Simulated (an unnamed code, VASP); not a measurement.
## Cross-check of SiTe2 between VASP and the unnamed code

One calculation is typed for both programs; each brings its own data sets. How far apart do they land? The cell is taken from a series of runs on this material, whose earlier steps may have relaxed, scaled, displaced or heated it; both programs get it as it stands.

Calculated with the unnamed code; plane waves, with VASP 6.6.1 beside it; PBE.

## (1) The structure

The cell holds 3 atoms: 1 Si and 2 Te. Cell: a = 3.578 Å, b = 3.713 Å, c = 31.000 Å, α = 90.0°, β = 90.0°, γ = 118.8°. Vacuum lies along c.

## (2) the unnamed code: zone-centre phonons, PBE

The unnamed code runs on its PAW soft_1 files.

Second derivatives magnify differences that forces hide, and they need a tight electronic threshold.

input.yaml reads:

```yaml
crystal:
  lattice:
    - [3.57804124, 0.0, 0.0]
    - [-1.78902062, 3.2536083401, 0.0]
    - [0.0, 0.0, 31.0]
  atoms:
    - { symbol: Si, position: [0.3390618962, 0.6781237924, 0.3225806452] }
    - { symbol: Te, position: [0.6638023852, 0.3276047703, 0.3833032386] }
    - { symbol: Te, position: [0.6638023852, 0.3276047703, 0.2618580518] }
  periodic: [true, true, false]
kpoints:
  mp_grid: { grid: [15, 15, 1] }
hamiltonian:
  xc: pbe
  pseudopotentials: { kind: paw, paw: { folder: soft_1 } }
scf:
  occupations: { method: methfessel_paxton, width: 0.2 }
output:
  eigenvalues: true
phonons:
  method: dfpt
```

Started as:

```bash
dft run input.yaml --threads 4 --pin off --max-ram 16384MiB --backend cpu --events-out ev --progress --plain --runs-dir out
```

Numbers of over 12 decimals in the logs are rounded to 6 here.

Output:

```text
Warning: crystal.symmetry: narrowed to the stabiliser of the run's FFT grids — unitary ops 4 → 2. A phonons.method: dfpt run fills in the rows of the dynamical matrix that it does not solve by its symmetry operations, which is exact only for operations that map its FFT grids onto themselves: filled in by any other, the frequencies could depend on the order in which like atoms are typed, or, by more than the grids' own error, on where the crystal sits among the grids' points. Excluded: 2 operations. The run can therefore solve more perturbations, solve them on more k-points, or both, and cost more. [rest of the remark cut]
Engine: dft, aarch64-unknown-linux-gnu
Pseudopotentials: kind: paw
Pseudopotential: Si, paw, valence charge 4, recommended cutoff 420 eV (normal), soft_1/Si.paw
Pseudopotential: Te, paw, valence charge 16, recommended cutoff 420 eV (normal), soft_1/Te.paw
Functional definition: PBE
  parameter kappa = 0.804
  parameter beta = 0.066725
  exchange = pbe_x(kappa = kappa, mu = beta*pi^2/3)
  correlation = pbe_c(beta = beta)
Crystal: 3 atoms, lattice volume = 360.888 Å³
Basis set: ecut = 420 eV, 7021 PW (Γ), exchange–correlation on 60×60×432 points (8 copies of the dense FFT grid, shifted against one another)
Bands: 22, of which v1, the nominal top of the filled ones, is band 18 counted from 1 (17 counted from 0)
Symmetry: 4 space group operations
k-points: 64 of 225 (irreducible under 2 space group operations, time reversal used)
Non-local potential: Si, projectors of the file, l = 0: 2, l = 1: 2, l = 2: 1
Non-local potential: Te, projectors of the file, l = 0: 2, l = 1: 2, l = 2: 2, l = 3: 1
PAW form: soft (Blöchl's): semilocal exchange-correlation on the pseudo side does not see the compensation charge
PAW one-centre angular grid: Si, 110 points (default); XC on 64 Gauss nodes
PAW one-centre angular grid: Te, 590 points (default); XC on 64 Gauss nodes
Initial density: superposition of atomic densities (neutral atoms: chi_scale 0, normalization atom)
Initial wavefunctions: pseudopotential atomic-orbital guess
Functional: x = pbe(κ = 0.804, μ = 0.219515), c = pbe(β = 0.066725)
iter 1 solved again at ethr=1.25e-3 eV; its pass at ethr=3.10e-3 eV (dr2=4.52e-1 eV) is discarded
SCF iter   1: F=—  HF=-14595.074968 eV  |F-HF|=—  |Δ(HF+E_count)|=         —  Δρ=8.22e-3  dr2=4.67e-1  ethr=1.25e-3  ⟨swp⟩=1.6  Hψ=13008  notcnv=0
preconditioner: auto → LDOS  [metal: Δε(μ)=0.008 eV  Ē_g=7.788 eV  σ=0.200 eV  W_gap=0.03  n_scr=18 (ndim 8)  ℏωp=7.8 eV  f_vac=0.733  D(μ)=2.00/eV (n_scr^D=8)  β→1.0]
SCF iter   2: F=—  HF=-14595.005883 eV  |F-HF|=—  |Δ(HF+E_count)|=   6.91e-2  S|Δr|=    0.00e0  Δρ=2.36e-3  dr2=5.08e-2  ethr=1.25e-3  ⟨swp⟩=3.3  Hψ=2761  notcnv=0
SCF iter   3: F=—  HF=-14595.004180 eV  |F-HF|=—  |Δ(HF+E_count)|=   1.70e-3  S|Δr|=    0.00e0  Δρ=1.16e-3  dr2=1.25e-2  ethr=1.41e-4  ⟨swp⟩=3.6  Hψ=3683  notcnv=0  defer=3
SCF iter   4: F=—  HF=-14595.001755 eV  |F-HF|=—  |Δ(HF+E_count)|=   2.43e-3  S|Δr|=    0.00e0  Δρ=2.54e-4  dr2=8.54e-4  ethr=3.46e-5  ⟨swp⟩=3.3  Hψ=2934  notcnv=0  defer=6
SCF iter   5: F=—  HF=-14595.001607 eV  |F-HF|=—  |Δ(HF+E_count)|=   1.48e-4  S|Δr|=    0.00e0  Δρ=4.98e-5  dr2=3.02e-5  ethr=2.37e-6  ⟨swp⟩=3.6  Hψ=2866  notcnv=0  defer=6
SCF iter   6: F=—  HF=-14595.001602 eV  |F-HF|=—  |Δ(HF+E_count)|=   4.33e-6  S|Δr|=    0.00e0  Δρ=1.09e-5  dr2=6.49e-7  ethr=8.40e-8  ⟨swp⟩=3.2  Hψ=3099  notcnv=0  defer=6
SCF iter   7: F=—  HF=-14595.001598 eV  |F-HF|=—  |Δ(HF+E_count)|=   3.83e-6  S|Δr|=    0.00e0  Δρ=2.96e-6  dr2=3.87e-8  ethr=1.80e-9  ⟨swp⟩=3.4  Hψ=3199  notcnv=0  defer=6
SCF iter   8: F=—  HF=-14595.001598 eV  |F-HF|=—  |Δ(HF+E_count)|=   5.06e-8  S|Δr|=    0.00e0  Δρ=8.06e-7  dr2=2.41e-9  ethr=1.08e-10  ⟨swp⟩=3.4  Hψ=3237  notcnv=0  defer=6
SCF iter   9: F=—  HF=-14595.001598 eV  |F-HF|=—  |Δ(HF+E_count)|=   5.78e-9  S|Δr|=    0.00e0  Δρ=3.48e-7  dr2=4.66e-10  ethr=6.70e-12  ⟨swp⟩=3.1  Hψ=3053  notcnv=0  defer=6
SCF iter  10: F=-14595.001598 eV  HF=-14595.001598 eV  |F-HF|=3.71e-10  |Δ(HF+E_count)|=   1.39e-9  S|Δr|=    0.00e0  Δρ=4.79e-8  dr2=7.24e-12  ethr=1.00e-12  ⟨swp⟩=15.1  Hψ=13746  notcnv=0
SCF 1 converged in 10 iterations: F = -14595.001598 eV  dr2 = 7.24e-12
  greatest PAW one-centre occupation: 0.998 electrons in one spin orbital (limit 2), on the Te atom at site 1 (counted from 0), in its partial waves of l = 2
DFPT response loops at Γ: preconditioner auto → none (partly filled bands, converged f_vac=0.737); β = 0.50; Broyden in place of MSR1
SCF converged after 10 iterations
Stability not checked: this state was not tested for a lower state beside it, because cold or Methfessel-Paxton smearing, or corrected tetrahedra, fill the levels in a way that the test cannot read (fill_not_monotonic; see scf.lower_state_search)
Free energy (F): -14595.001598 eV
Harris-Foulkes:  -14595.001598 eV  (|F-HF|=3.71e-10)
Internal energy: -14595.004937 eV  (E = F + TS)
E sigma→0 (E₀):  -14595.002433 eV
Entropy (-TS):   0.003339 eV (1.113 meV/atom)
Fermi energy:    -5.048952 eV
--- Per-component energies (eV) ---
  E_band       = -993.724088
  E_kinetic    = 381.331106
  E_local      = -60002.422703  (includes V_loc(G=0)·N_el)
  E_nonlocal   = 152.163398
  E_hartree    = 29756.868417
  E_xc         = -300.117360
  E_vxc        = -249.736887  (∫ρ·V_xc dr)
  E_paw        = -9850.911563  (= ΣΔE_a)
  E_vpaw       = -788.795846  (= ΣTr[D̂ρ^β])
  E_aug_tail   = 0.000219  (compensation charges beyond the density's cutoff)
  E_ewald      = 25268.083548
  E_smearing   = 0.003339  (= −TS)
  E_closure    = 0.000000  (closes the sum)
  Σ components = -14595.001598   (vs F -14595.001598, Δ=0.00e0)
--- Band table (eV; the first three rows and the last of 64) ---
  k-point 0: bands = [... 14 lower, -5.0672, -4.4701, -3.9295, -3.8168, -3.3529, -1.7981 (-1.7981°), -1.5960, -1.0216]
  k-point 1: bands = [... 14 lower, -5.7511, -4.6071, -4.2910, -3.5379, -3.4362, -1.9010 (-1.9010°), -1.4592, -0.8249]
  k-point 2: bands = [... 14 lower, -6.8553, -5.2726, -4.9326, -3.6555, -3.3106, -2.1284, -1.1585, -0.5364]
  k-point 63: bands = [... 14 lower, -8.7787, -8.4218, -6.6912, -5.7155, -4.8805, -2.7195, -1.0534, -1.0359]
  ° read free of the cell's end (the report's vacuum.weakly_bound_levels)
--- Phonons (Γ-DFPT): 9 representative perturbations + reference, on 64 of 225 k-points (Σ response iterations 34) ---
  ASR residual: 8.427e-5 → 0.000e0 eV/Å²; symmetrization residual: 7.369e-6 eV/Å²
  The last average, over the group as it would stand without the narrowing to the FFT grids, took up to 2.311e-6 eV/Å² of the zone centre's force constants
  ASR residual per site (eV/Å²): 5.40e-5 8.43e-5 8.33e-5
  Γ frequencies (cm⁻¹): 0.00 0.00 0.00 36.55 41.05 109.15 125.60 140.29 152.09
  non-analytic LO–TO correction: not included (Born effective charges unavailable; polar crystals: no LO–TO splitting at Γ)
```

Elapsed: 2 min, on 4 threads of Arm Neoverse V2, shared host; peak memory 2 GiB.

In the SCF lines HF is the Harris–Foulkes energy and dr2 the Hartree energy of the density residual, in eV; the loop may stop once dr2 is under the threshold and the program's other checks hold. Hψ counts applications of the Hamiltonian.

(Part 1 of 2 ends here.)

[Lines on the potential files, build, host, timing and source positions are cut from VASP's logs without a mark.]

[Logs are printed without paths, hosts, clocks, repeated set-up lines and the standing remarks that a program may print on its own settings, such as how far it seeks lower states.]

[Hosts, paths, dates, database ids (printed as entryN), source tags and the programs' standing remarks are cut or masked in the printed files.]

[VASP runs that did not converge can be left out without a line of their own.]
